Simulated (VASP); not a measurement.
Here is the system:

```yaml
crystal:
  lattice:
    - [1.37464, -2.38094, 0.00000]
    - [1.37464, 2.38094, 0.00000]
    - [0.00000, 0.00000, 4.44801]
  atoms:
    - { symbol: Re, position: [0.33333, 0.66667, 0.25000] }
    - { symbol: Re, position: [0.66667, 0.33333, 0.75000] }
```

Calculation: PBEsol GGA, VASP's PBE PAW potentials (set 64) (plane waves; VASP 6.6.1). Numerical set-up: 480 eV cut-off, 18×18×10 Γ-centred mesh, first-order Methfessel-Paxton smearing of 0.10 eV, potentials Re.

Each row applies one change to this cell, which was relaxed at other settings and keeps the small stress of the first row; at a fixed cut-off the stress holds a Pulay part, so it need not integrate to ΔE exactly. Stress is in GPa, positive when the cell is compressed.

```json
[
 {"change": "none", "ΔE (meV/atom)": "0.0", "σxx": "0.10", "σyy": "0.10", "σzz": "-0.50", "largest shear component, with its sign (GPa)": "0.00", "largest force (eV/Å)": "0.000"},
 {"change": "biaxial strain of +0.5 % in the xy plane", "ΔE (meV/atom)": "2.0", "σxx": "-4.55", "σyy": "-4.55", "σzz": "-2.88", "largest shear component, with its sign (GPa)": "0.00", "largest force (eV/Å)": "0.000"},
 {"change": "biaxial strain of -0.5 % in the xy plane", "ΔE (meV/atom)": "2.3", "σxx": "5.03", "σyy": "5.03", "σzz": "1.96", "largest shear component, with its sign (GPa)": "0.00", "largest force (eV/Å)": "0.000"},
 {"change": "biaxial strain of +1.0 % in the xy plane", "ΔE (meV/atom)": "8.2", "σxx": "-8.95", "σyy": "-8.95", "σzz": "-5.15", "largest shear component, with its sign (GPa)": "0.00", "largest force (eV/Å)": "0.000"},
 {"change": "biaxial strain of -1.0 % in the xy plane", "ΔE (meV/atom)": "9.3", "σxx": "10.30", "σyy": "10.30", "σzz": "4.41", "largest shear component, with its sign (GPa)": "0.00", "largest force (eV/Å)": "0.000"},
 {"change": "biaxial strain of +1.5 % in the xy plane", "ΔE (meV/atom)": "18.3", "σxx": "-13.02", "σyy": "-13.02", "σzz": "-7.45", "largest shear component, with its sign (GPa)": "0.00", "largest force (eV/Å)": "0.000"},
 {"change": "biaxial strain of -1.5 % in the xy plane", "ΔE (meV/atom)": "21.1", "σxx": "15.89", "σyy": "15.89", "σzz": "6.97", "largest shear component, with its sign (GPa)": "0.00", "largest force (eV/Å)": "0.000"},
 {"change": "biaxial strain of +2.0 % in the xy plane", "ΔE (meV/atom)": "32.1", "σxx": "-16.78", "σyy": "-16.78", "σzz": "-9.76", "largest shear component, with its sign (GPa)": "0.00", "largest force (eV/Å)": "0.000"},
 {"change": "biaxial strain of -2.0 % in the xy plane", "ΔE (meV/atom)": "37.9", "σxx": "21.81", "σyy": "21.81", "σzz": "9.65", "largest shear component, with its sign (GPa)": "0.00", "largest force (eV/Å)": "0.000"},
 {"change": "biaxial strain of +2.5 % in the xy plane", "ΔE (meV/atom)": "49.3", "σxx": "-20.33", "σyy": "-20.33", "σzz": "-11.95", "largest shear component, with its sign (GPa)": "0.00", "largest force (eV/Å)": "0.000"},
 {"change": "biaxial strain of -2.5 % in the xy plane", "ΔE (meV/atom)": "60.1", "σxx": "28.12", "σyy": "28.12", "σzz": "12.37", "largest shear component, with its sign (GPa)": "0.00", "largest force (eV/Å)": "0.000"},
 {"change": "biaxial strain of +3.0 % in the xy plane", "ΔE (meV/atom)": "69.8", "σxx": "-23.66", "σyy": "-23.66", "σzz": "-14.07", "largest shear component, with its sign (GPa)": "0.00", "largest force (eV/Å)": "0.000"},
 {"change": "biaxial strain of -3.0 % in the xy plane", "ΔE (meV/atom)": "88.0", "σxx": "34.84", "σyy": "34.84", "σzz": "15.14", "largest shear component, with its sign (GPa)": "0.00", "largest force (eV/Å)": "0.000"}
]
```

Failed runs are left out, and for metals the shear rows, which the mesh's noise covers.

The compound is Re in the hcp structure.
